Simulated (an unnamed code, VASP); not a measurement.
# ZrSbAsSe2 in two plane-wave programs, part 2 of 2

One calculation is typed for both programs; each brings its own data sets. How far apart do they land? The cell is taken from a series of runs on this material, whose earlier steps may have relaxed, scaled, displaced or heated it; both programs get it as it stands.

VASP 6.6.1 and the unnamed code.

So far: The starting structure; VASP: single point, HSE06.

## Step 3: unnamed code: single point, HSE06

Level of this step: the unnamed code beside VASP: Kohn-Sham DFT, plane waves, HSE06 (unnamed code).

The unnamed code runs on its PAW soft_1 files.

The same cell, functional, mesh and smearing now go to the unnamed code, which takes its cutoff from its data sets.

input.yaml

```yaml
crystal:
  lattice:
    - [3.7710184449, 0.0, 0.0]
    - [-1.8855092225, 3.2657977715, 0.0]
    - [0.0, 0.0, 38.9]
  atoms:
    - { symbol: Zr, position: [0.0, 0.0, 0.4400023825] }
    - { symbol: Se, position: [0.3333333333, 0.6666666667, 0.4811120419] }
    - { symbol: Se, position: [0.6666666667, 0.3333333333, 0.3993817782] }
    - { symbol: As, position: [0.3333333333, 0.6666666667, 0.6006182218] }
    - { symbol: Sb, position: [0.0, 0.0, 0.5606150392] }
  periodic: [true, true, false]
kpoints:
  mp_grid: { grid: [3, 3, 1] }
hamiltonian:
  xc: hse06
  pseudopotentials: { kind: paw, paw: { folder: soft_1 } }
scf:
  occupations: { method: fermi_dirac, width: 0.03 }
  n_extra_bands: 5
output:
  eigenvalues: true
```

On the command line:

```bash
dft run input.yaml --threads 4 --pin off --max-ram 17510MiB --backend cpu --events-out ev --progress --plain --runs-dir out
```

Numbers of over 12 decimals in the logs are rounded to 6 here.

The program printed:

```text
scf.n_extra_bands = 5 over 37 filled bands (N_el = 74.0): the run solves 42 bands
exact exchange: scf.exx.singularity resolves to wigner_seitz, which cuts the screened interaction at the faces of the exchange supercell's Wigner-Seitz cell, so that each pair interacts once, at the shortest of its separations (the periodic images that this leaves out come, for a point-like exchange hole, to about 0.002 eV on a filled level). The cut falls within the interaction's reach, and what an exchange supercel [...]
Engine: dft, aarch64-unknown-linux-gnu
Pseudopotentials: kind: paw
Pseudopotential: Zr, paw, valence charge 12, recommended cutoff 420 eV (normal), soft_1/Zr.paw
Pseudopotential: Se, paw, valence charge 16, recommended cutoff 420 eV (normal), soft_1/Se.paw
Pseudopotential: As, paw, valence charge 15, recommended cutoff 420 eV (normal), soft_1/As.paw
Pseudopotential: Sb, paw, valence charge 15, recommended cutoff 420 eV (normal), soft_1/Sb.paw
Functional definition: HSE06
  parameter a = 0.25
  parameter omega = 0.11/bohr
  exchange = pbe_x - a*pbe_x_sr(omega) + a*exact_x_sr(omega)
  correlation = pbe_c
Crystal: 5 atoms, lattice volume = 479.068 Å³
Basis set: ecut = 420 eV, 9395 PW (Γ)
Bands: 42, of which v1, the nominal top of the filled ones, is band 37 counted from 1 (36 counted from 0)
Symmetry: 6 space group operations
Space group: P3m1 (ITA 156), of the structure as read, at distance tolerance 7.8e-5 Å
k-points: 3 of 9 (time reversal used)
Non-local potential: Zr, projectors of the file, l = 0: 3, l = 1: 2, l = 2: 2, l = 3: 1
Non-local potential: Se, projectors of the file, l = 0: 2, l = 1: 2, l = 2: 3, l = 3: 1
Non-local potential: As, projectors of the file, l = 0: 2, l = 1: 2, l = 2: 3, l = 3: 1
Non-local potential: Sb, projectors of the file, l = 0: 2, l = 1: 2, l = 2: 2, l = 3: 1
PAW form: soft (Blöchl's): semilocal exchange-correlation on the pseudo side does not see the compensation charge
PAW frozen core: Zr, regenerated for the run's functional, and the local potential with it (the file was generated under x = pbe(κ = 0.804, μ = 0.219515), c = pbe(β = 0.066725))
PAW frozen core: Se, regenerated for the run's functional, and the local potential with it (the file was generated under x = pbe(κ = 0.804, μ = 0.219515), c = pbe(β = 0.066725))
PAW frozen core: As, regenerated for the run's functional, and the local potential with it (the file was generated under x = pbe(κ = 0.804, μ = 0.219515), c = pbe(β = 0.066725))
PAW frozen core: Sb, regenerated for the run's functional, and the local potential with it (the file was generated under x = pbe(κ = 0.804, μ = 0.219515), c = pbe(β = 0.066725))
PAW one-centre angular grid: Zr, 590 points (default); XC on 64 Gauss nodes
PAW one-centre angular grid: Se, 590 points (default); XC on 64 Gauss nodes
PAW one-centre angular grid: As, 590 points (default); XC on 64 Gauss nodes
PAW one-centre angular grid: Sb, 590 points (default); XC on 64 Gauss nodes
Initial density: superposition of atomic densities (neutral atoms: chi_scale 0, normalization atom)
Initial wavefunctions: pseudopotential atomic-orbital guess
Functional: x = pbe(κ = 0.804, μ = 0.219515), c = pbe(β = 0.066725), warm-up for x = pbe(κ = 0.804, μ = 0.219515) + 0.25 (exact − pbe) at short range (hse, ω = 0.207870 Å⁻¹), c = pbe(β = 0.066725); HSE06 as pw.x's `hse` composes it (authors' and Libxc's form: `xc: wpbeh`)
iter 1 solved again at ethr=9.46e-3 eV; its pass at ethr=1.00e-1 eV (dr2=7.00e0 eV) is discarded
SCF iter   1: F=—  HF=-26466.624752 eV  |F-HF|=—  |Δ(HF+E_count)|=         —  Δρ=1.64e-2  dr2=7.13e0  ethr=9.46e-3  ⟨swp⟩=3.7  Hψ=601  notcnv=0
preconditioner: auto → none  [insulator: Δε(μ)=0.363 eV  Ē_g=7.493 eV  σ=0.030 eV  W_gap=0.67  n_scr=66 (ndim 8)  ℏωp=8.7 eV  f_vac=0.702  D(μ)=9.93/eV (n_scr^D=40)]
[...]
SCF iter  27: F=—  HF=-26465.968903 eV  |F-HF|=—  |Δ(HF+E_count)|=  6.55e-10  Δρ=4.25e-7  dr2=1.05e-8  ethr=1.34e-12 (applied; sched 1.18e-12)  ⟨swp⟩=5.3  Hψ=325  notcnv=0  recentre
SCF iter  28: F=-26465.968903 eV  HF=-26465.968903 eV  |F-HF|=6.18e-11  |Δ(HF+E_count)|=   1.19e-9  Δρ=9.98e-8  dr2=2.91e-10  ethr=1.22e-12 (applied; sched 1.18e-12)  ⟨swp⟩=5.3  Hψ=291  notcnv=0
SCF 1 converged in 28 iterations: F = -26465.968903 eV  dr2 = 2.91e-10
  greatest PAW one-centre occupation: 1.000 electrons in one spin orbital (limit 2), on the Se atom at site 2 (counted from 0), in its partial waves of l = 2
Initial density: handed on by an earlier stage of this run
Initial wavefunctions: those handed on with the density
Functional: x = pbe(κ = 0.804, μ = 0.219515) + 0.25 (exact − pbe) at short range (hse, ω = 0.207870 Å⁻¹), c = pbe(β = 0.066725); HSE06 as pw.x's `hse` composes it (authors' and Libxc's form: `xc: wpbeh`)
Exchange kernel: α = 0.2500, screened, ω = 0.2079 Å⁻¹, Wigner–Seitz truncation, v(0) = 971.6484 eV·Å³, q-mesh 3×3×1, nearest image of the exchange supercell L = 11.31 Å, pair-density grid 18×18×180, without the augmentation charges, whose exchange is taken in its separable form by FFT convolution over the k-point mesh (sized by the pseudopotential files, 24×24×270 at the most), smooth part of the exact exchange by density-matrix convolution
Frozen-core exchange: fock
iter 1 solved again at ethr=5.27e-4 eV; its pass at ethr=1.00e-1 eV (dr2=3.90e-1 eV) is discarded
SCF iter   1: F=—  HF=-26477.038883 eV  |F-HF|=—  |Δ(HF+E_count)|=         —  Δρ=3.95e-3  dr2=4.76e-1  ethr=5.27e-4  ⟨swp⟩=4.3  Hψ=549  notcnv=0
preconditioner: auto → none  [insulator: Δε(μ)=0.936 eV  Ē_g=8.455 eV  σ=0.030 eV  W_gap=1.00  n_scr=66 (ndim 8)  ℏωp=8.7 eV  f_vac=0.709  D(μ)=0.00/eV (n_scr^D=0)]
SCF iter   2: F=—  HF=-26479.013640 eV  |F-HF|=—  |Δ(HF+E_count)|=    1.97e0  Δρ=2.39e-2  dr2=1.05e2  ethr=5.27e-4  ⟨swp⟩=6.7  Hψ=368  notcnv=0  defer=3  recentre
SCF iter   3: F=—  HF=-26477.031115 eV  |F-HF|=—  |Δ(HF+E_count)|=    1.98e0  Δρ=3.63e-3  dr2=4.81e-1  ethr=5.27e-4  ⟨swp⟩=6.3  Hψ=352  notcnv=0  defer=3
SCF iter   4: F=—  HF=-26477.005795 eV  |F-HF|=—  |Δ(HF+E_count)|=   2.53e-2  Δρ=3.16e-3  dr2=3.58e-1  ethr=5.27e-4  ⟨swp⟩=2.7  Hψ=254  notcnv=0  defer=2
SCF iter   5: F=—  HF=-26476.969954 eV  |F-HF|=—  |Δ(HF+E_count)|=   3.58e-2  Δρ=2.08e-3  dr2=1.84e-1  ethr=4.25e-4  ⟨swp⟩=3.7  Hψ=266  notcnv=0  defer=1
[...]
SCF iter  18: F=—  HF=-26476.970720 eV  |F-HF|=—  |Δ(HF+E_count)|=   2.66e-5  Δρ=4.62e-5  dr2=7.76e-5  ethr=2.78e-7  ⟨swp⟩=4.0  Hψ=287  notcnv=0
SCF iter  19: F=—  HF=-26476.970720 eV  |F-HF|=—  |Δ(HF+E_count)|=   7.00e-7  Δρ=3.46e-5  dr2=1.86e-4  ethr=7.79e-8  ⟨swp⟩=4.3  Hψ=272  notcnv=0  recentre
SCF iter  20: F=-26476.970707 eV  HF=-26476.970712 eV  |F-HF|=4.70e-6  |Δ(HF+E_count)|=   7.98e-6  Δρ=1.60e-5  dr2=1.74e-5  ethr=7.79e-8  ⟨swp⟩=3.3  Hψ=254  notcnv=0
SCF 2 stopped early in 20 iterations: F = -26476.970707 eV  dr2 = 1.74e-5
  greatest PAW one-centre occupation: 1.000 electrons in one spin orbital (limit 2), on the Se atom at site 1 (counted from 0), in its partial waves of l = 2
hybrid outer 1: dexx = +2.981e-2 eV, tail = 2.50e-4 eV
Exchange kernel: α = 0.2500, screened, ω = 0.2079 Å⁻¹, Wigner–Seitz truncation, v(0) = 971.6484 eV·Å³, q-mesh 3×3×1, nearest image of the exchange supercell L = 11.31 Å, pair-density grid 18×18×180, without the augmentation charges, whose exchange is taken in its separable form by FFT convolution over the k-point mesh (sized by the pseudopotential files, 24×24×270 at the most), smooth part of the exact exchange by density-matrix convolution
Frozen-core exchange: fock
SCF iter   1: F=—  HF=-26476.971304 eV  |F-HF|=—  |Δ(HF+E_count)|=         —  Δρ=4.29e-5  dr2=1.14e-4  ethr=1.69e-6  ⟨swp⟩=8.7  Hψ=293  notcnv=0
preconditioner: auto → none  [insulator: Δε(μ)=0.264 eV  Ē_g=8.274 eV  σ=0.030 eV  W_gap=0.97  n_scr=66 (ndim 8)  ℏωp=8.7 eV  f_vac=0.709  D(μ)=0.61/eV (n_scr^D=4)]
iter 2 solved again at ethr=1.35e-8 eV; its pass at ethr=1.43e-7 eV (dr2=9.97e-6 eV) is discarded
SCF iter   2: F=—  HF=-26476.971304 eV  |F-HF|=—  |Δ(HF+E_count)|=   5.15e-7  Δρ=2.29e-5  dr2=1.14e-5  ethr=1.35e-8  ⟨swp⟩=4.0  Hψ=545  notcnv=0
SCF iter   3: F=—  HF=-26476.971303 eV  |F-HF|=—  |Δ(HF+E_count)|=   1.44e-6  Δρ=7.79e-6  dr2=2.37e-6  ethr=1.35e-8  ⟨swp⟩=3.7  Hψ=248  notcnv=0
SCF iter   4: F=—  HF=-26476.971307 eV  |F-HF|=—  |Δ(HF+E_count)|=   4.84e-6  Δρ=8.46e-6  dr2=1.33e-6  ethr=1.81e-9  ⟨swp⟩=6.0  Hψ=346  notcnv=0  defer=2
SCF iter   5: F=—  HF=-26476.971307 eV  |F-HF|=—  |Δ(HF+E_count)|=   1.95e-7  Δρ=2.44e-6  dr2=3.10e-7  ethr=1.59e-9  ⟨swp⟩=4.7  Hψ=280  notcnv=0
SCF iter   6: F=-26476.971307 eV  HF=-26476.971307 eV  |F-HF|=2.27e-9  |Δ(HF+E_count)|=   2.59e-8  Δρ=4.01e-7  dr2=3.58e-8  ethr=3.72e-10  ⟨swp⟩=3.3  Hψ=260  notcnv=0
SCF 3 converged in 6 iterations: F = -26476.971307 eV  dr2 = 3.58e-8
hybrid outer 2: dexx = +6.058e-6 eV, tail = 1.79e-7 eV, Δε = 5.84e-3 eV (about 2.70e-4 eV left of the loop's levels)
hybrid SCF converged: 2 outer / 26 inner (+28 warm-up), last move |dexx| = 6.06e-6 eV, tail = 1.79e-7 eV
Stability not checked: this state was not tested for a lower state beside it, because the functional holds exact exchange (a hybrid, or Hartree-Fock), whose exchange loop this test does not read (fock_operator; see scf.lower_state_search)
Free energy (F): -26476.971308 eV
Frozen-core exchange: fock
Harris-Foulkes:  -26476.971308 eV  (|F-HF|=2.27e-9)
Internal energy: -26476.968004 eV  (E = F + TS)
E sigma→0 (E₀):  -26476.969656 eV
Entropy (-TS):   -0.003304 eV (-0.661 meV/atom)
Fermi energy:    -5.040842 eV
--- Per-component energies (eV) ---
  E_band       = -2556.734125
  E_kinetic    = 794.689838
  E_local      = -264418.980216  (includes V_loc(G=0)·N_el)
  E_nonlocal   = -646.795915
  E_hartree    = 131685.731359
  E_xc         = -399.560506
  E_vxc        = -423.818422  (∫ρ·V_xc dr)
  E_exx        = -269.717725  (= α·E_x^exact, valence–valence)
  E_paw        = -13610.668215  (= ΣΔE_a)
  E_vpaw       = -693.857329  (= ΣTr[D̂ρ^β])
  E_aug_tail   = -0.000669  (compensation charges beyond the density's cutoff)
  E_ewald      = 120391.605009
  E_core_change = -3.270965  (= ΣΔE_core)
  E_smearing   = -0.003304  (= −TS)
  E_closure    = -0.000000  (closes the sum)
  Σ components = -26476.971308   (vs F -26476.971308, Δ=-3.64e-12)
--- Band table (eV) ---
  k-point 0: bands = [... 33 lower, -6.2366, -5.6518, -5.1529, -5.1529, -4.3097, -4.3097, -3.6645, -2.1933, ... 1 higher]
  k-point 1: bands = [... 33 lower, -7.5273, -7.4209, -6.7352, -6.2851, -4.8954, -3.2973, -2.8555, -2.4955, ... 1 higher]
  k-point 2: bands = [... 33 lower, -8.6434, -8.5725, -7.5667, -7.1556, -3.5225, -3.4807, -2.9711, -2.7721, ... 1 higher]
  the weakly bound empty levels are not read free of the cell's end (exact_exchange)
```

Elapsed: 47 s, on 4 threads of Arm Neoverse V1, shared host; peak memory 3.8 GiB.

In the SCF lines HF is the Harris–Foulkes energy and dr2 the Hartree energy of the density residual, in eV; the loop may stop once dr2 is under the threshold and the program's other checks hold. Hψ counts applications of the Hamiltonian.

## Step 4: Side by side

Known differences besides the potentials themselves: exact exchange at q = 0 is treated differently, which shows on coarse meshes; VASP keeps PBE cores, the unnamed code makes them for the functional; the unnamed code cuts the interaction across the vacuum, VASP repeats the sheet with a dipole correction (LDIPOL); the data sets hold 74 valence electrons in the unnamed code (on its PAW soft_1 files) and 34 in VASP; the cutoff is 420 eV in the unnamed code and 400 eV in VASP; VASP takes a coarser grid for exact exchange (PRECFOCK = Fast). Total energies have different zeros and are not compared.

Compared:

```csv
quantity,unnamed code,VASP,difference
gap on the k mesh (eV),0.257,0.291,-0.034
```

A gap on the mesh is an upper bound, since the band edges may lie between its points. Where the cell holds vacuum, a pressure given here is an average over it and none of the material.

## Step 5: What came out

* difference in gap on the k mesh (single point, HSE06): -0.034 eV

In words: The difference in gap on the k mesh is -0.034 eV (single point, HSE06), within the 0.08 eV picked in this series as the mark of a large difference. The data sets hold unlike numbers of valence electrons (74 in the unnamed code and 34 in VASP), so part of the differences may come from the potentials. How closely two codes agree says nothing of how well the functional describes the real material.

[Lines on the potential files, build, host, timing and source positions are cut from VASP's logs without a mark.]

[Logs are printed without paths, hosts, clocks, repeated set-up lines and the standing remarks that a program may print on its own settings, such as how far it seeks lower states.]

[Hosts, paths, dates, database ids (printed as entryN), source tags and the programs' standing remarks are cut or masked in the printed files.]

[VASP runs that did not converge can be left out without a line of their own.]
